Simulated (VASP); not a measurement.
Level of theory: PBE GGA, VASP's PBE PAW potentials (set 64) (plane waves; VASP).

The input files of a VASP run:

KPOINTS:
```
Automatic
0
G
 7 7 7
0 0 0
```

### INCAR
```
LASPH = .TRUE.   ! aspherical one-centre terms
ENCUT = 400   ! plane-wave cut-off (eV)
EDIFF = 1E-6
ISIF = 2   ! forces and stress, cell fixed
ALGO = Normal   ! blocked Davidson
ISPIN = 2   ! spin-polarised
NELM = 100   ! most electronic steps
PREC = Accurate
SYSTEM = SrVO3
LORBIT = 11
LMAXMIX = 4
LWAVE = .FALSE.
LCHARG = .FALSE.
LREAL = .FALSE.
SIGMA = 0.1   ! width (eV)
GGA = PE
ISMEAR = 0   ! Gaussian
```

**POSCAR**
```
SrVO3
3.9691560
  1.0000000000   0.0000000000   0.0000000000
  0.0000000000   1.0000000000   0.0000000000
  0.0000000000   0.0000000000   1.0000000000
Sr V O
1 1 3
Cartesian
  0.0000000000   0.0000000000   0.0000000000
  0.5000000000   0.5000000000   0.5000000000
  0.5000000000   0.0000000000   0.5000000000
  0.0000000000   0.5000000000   0.5000000000
  0.5000000000   0.5000000000   0.0000000000
```

POTCAR, in this order: Sr_sv V_sv O (PBE.64 set). Program: vasp_std. The INCAR's line for the spin-polarised start is left out here.

The resulting files:

### OSZICAR
```
       N       E                     dE             d eps       ncg     rms          rms(c)
DAV:   1     0.382336930348E+03    0.38234E+03   -0.20895E+04  2000   0.139E+03
DAV:   2    -0.267095262046E+02   -0.40905E+03   -0.40260E+03  2554   0.418E+02
DAV:   3    -0.489114406726E+02   -0.22202E+02   -0.22132E+02  2141   0.108E+02
DAV:   4    -0.495773812226E+02   -0.66594E+00   -0.66501E+00  3519   0.162E+01
DAV:   5    -0.495831277818E+02   -0.57466E-02   -0.57378E-02  2424   0.121E+00    0.330E+01
DAV:   6    -0.408380784881E+02    0.87450E+01   -0.98051E+01  2722   0.676E+01    0.192E+01
DAV:   7    -0.400977409769E+02    0.74034E+00   -0.35651E+01  2461   0.528E+01    0.152E+01
DAV:   8    -0.392724532202E+02    0.82529E+00   -0.27171E+00  2389   0.138E+01    0.684E+00
DAV:   9    -0.392258843978E+02    0.46569E-01   -0.13162E+00  2589   0.973E+00    0.309E+00
DAV:  10    -0.391565285050E+02    0.69356E-01   -0.31774E-01  2278   0.539E+00    0.878E-01
DAV:  11    -0.391589064367E+02   -0.23779E-02   -0.16378E-02  2256   0.830E-01    0.285E-01
DAV:  12    -0.391593022670E+02   -0.39583E-03   -0.71138E-03  2482   0.568E-01    0.292E-01
DAV:  13    -0.391587888491E+02    0.51342E-03   -0.26281E-03  2153   0.508E-01    0.513E-02
DAV:  14    -0.391588163862E+02   -0.27537E-04   -0.29829E-04  2135   0.100E-01    0.627E-02
DAV:  15    -0.391587892345E+02    0.27152E-04   -0.10163E-04  2264   0.966E-02    0.156E-02
DAV:  16    -0.391587929712E+02   -0.37367E-05   -0.13386E-05  2587   0.259E-02    0.130E-02
DAV:  17    -0.391587973493E+02   -0.43781E-05   -0.63612E-06  1814   0.185E-02    0.123E-02
DAV:  18    -0.391587993191E+02   -0.19698E-05   -0.30041E-06  1458   0.129E-02    0.920E-03
DAV:  19    -0.391588003392E+02   -0.10201E-05   -0.22807E-06  1377   0.107E-02    0.686E-03
DAV:  20    -0.391588021427E+02   -0.18035E-05   -0.46698E-06  1886   0.153E-02    0.650E-03
DAV:  21    -0.391588038990E+02   -0.17563E-05   -0.61265E-06  1715   0.173E-02    0.429E-03
DAV:  22    -0.391588047678E+02   -0.86870E-06   -0.16884E-06  1209   0.873E-03
   1 F= -.39158805E+02 E0= -.39154251E+02  d E =-.910729E-02  mag=     0.0119
```

### OUTCAR
```
------------------------ aborting loop because EDIFF is reached ----------------------------------------
  FORCE on cell =-STRESS in cart. coord.  units (eV):
  Direction    XX          YY          ZZ          XY          YZ          ZX
  --------------------------------------------------------------------------------------
  Total       -6.7822699     -6.7822699     -6.7822699      0.0000000      0.0000000      0.0000000
  in kB     -173.7765399   -173.7765399   -173.7765399      0.0000000      0.0000000      0.0000000
  external PRESSURE =    -173.7765399 kB  Pullay stress =       0.0000000 kB
  volume of cell :       62.53
      direct lattice vectors                 reciprocal lattice vectors
     3.969156000  0.000000000  0.000000000     0.251942730  0.000000000  0.000000000
     0.000000000  3.969156000  0.000000000     0.000000000  0.251942730  0.000000000
     0.000000000  0.000000000  3.969156000     0.000000000  0.000000000  0.251942730
 POSITION                                       TOTAL-FORCE (eV/Angst)
 -----------------------------------------------------------------------------------
      0.00000      0.00000      0.00000         0.000000      0.000000      0.000000
      1.98458      1.98458      1.98458         0.000000      0.000000      0.000000
      1.98458      0.00000      1.98458         0.000000      0.000000      0.000000
      0.00000      1.98458      1.98458         0.000000      0.000000      0.000000
      1.98458      1.98458      0.00000         0.000000      0.000000      0.000000
 -----------------------------------------------------------------------------------
    total drift:                                0.000000      0.000000      0.000000
  FREE ENERGIE OF THE ION-ELECTRON SYSTEM (eV)
  ---------------------------------------------------
  free  energy   TOTEN  =       -39.1588047678 eV

  energy  without entropy=      -39.1496974779  energy(sigma->0) =      -39.15425112

 total charge

# of ion       s       p       d       tot
------------------------------------------
    1        1.995   5.777   0.178   7.950
    2        2.252   6.280   2.833  11.365
    3        1.587   3.446   0.000   5.033
    4        1.587   3.446   0.000   5.033
    5        1.587   3.446   0.000   5.033
--------------------------------------------------
tot          9.007  22.397   3.011  34.415

 magnetization (x)

# of ion       s       p       d       tot
------------------------------------------
    1       -0.000  -0.000   0.000   0.000
    2        0.000   0.000   0.015   0.016
    3       -0.000  -0.000   0.000  -0.000
    4       -0.000  -0.000   0.000  -0.000
    5       -0.000  -0.000   0.000  -0.000
--------------------------------------------------
tot          0.000  -0.001   0.015   0.014
```
(Selected blocks of OUTCAR.)

### OUTCAR
```
 val. band max:        5.1372433527   @ k =   0.4286   0.1429   0.1429

 cond. band min:       5.4792915012   @ k =   0.2857   0.2857   0.0000


 Fermi energy:         5.1582588231

 spin component 1

 k-point     1 :       0.0000    0.0000    0.0000
  band No.  band energies     occupation
      1     -60.6574      1.00000
      2     -34.4538      1.00000
      3     -34.4538      1.00000
      4     -34.4538      1.00000
      5     -29.3828      1.00000
      6     -13.8870      1.00000
      7     -12.8225      1.00000
      8     -12.8225      1.00000
      9     -11.3517      1.00000
     10     -11.3517      1.00000
     11     -11.3517      1.00000
     12       0.4358      1.00000
     13       0.4358      1.00000
     14       0.4358      1.00000
     15       2.3912      1.00000
     16       2.3912      1.00000
     17       2.3912      1.00000
     18       3.0391      1.00000
     19       3.0391      1.00000
     20       3.0391      1.00000
     21       4.4170      1.00000
     22       4.4170      1.00000
     23       4.4170      1.00000
     24       6.2273      0.00000
     25       6.2273      0.00000

 k-point     2 :       0.1429    0.0000    0.0000
  band No.  band energies     occupation
      1     -60.6574      1.00000
      2     -34.4578      1.00000
      3     -34.4538      1.00000
      4     -34.4538      1.00000
      5     -29.3793      1.00000
      6     -13.8893      1.00000
      7     -12.8610      1.00000
      8     -12.8160      1.00000
      9     -11.3441      1.00000
     10     -11.3441      1.00000
     11     -11.2353      1.00000
     12       0.1887      1.00000
     13       0.4368      1.00000
     14       0.4368      1.00000
     15       2.1109      1.00000
     16       2.1109      1.00000
     17       2.2393      1.00000
     18       2.4808      1.00000
     19       2.9049      1.00000
     20       2.9049      1.00000
     21       4.4341      1.00000
...
```

At this cut-off the stress carries a Pulay error, which pulls relaxed volumes low. The run has a spin-polarised start. Other spin orders were not tried in this run.

The structure is the cubic perovskite of a computed database's SrVO3 entry, with its cell scaled: it is stretched well past equilibrium, hence the large negative pressure. How the phase stands against others isn't given here. The cell was not relaxed at this level. The run gives a metal with partly filled bands, so the printed band edges, taken from the k-mesh, don't mark a gap.
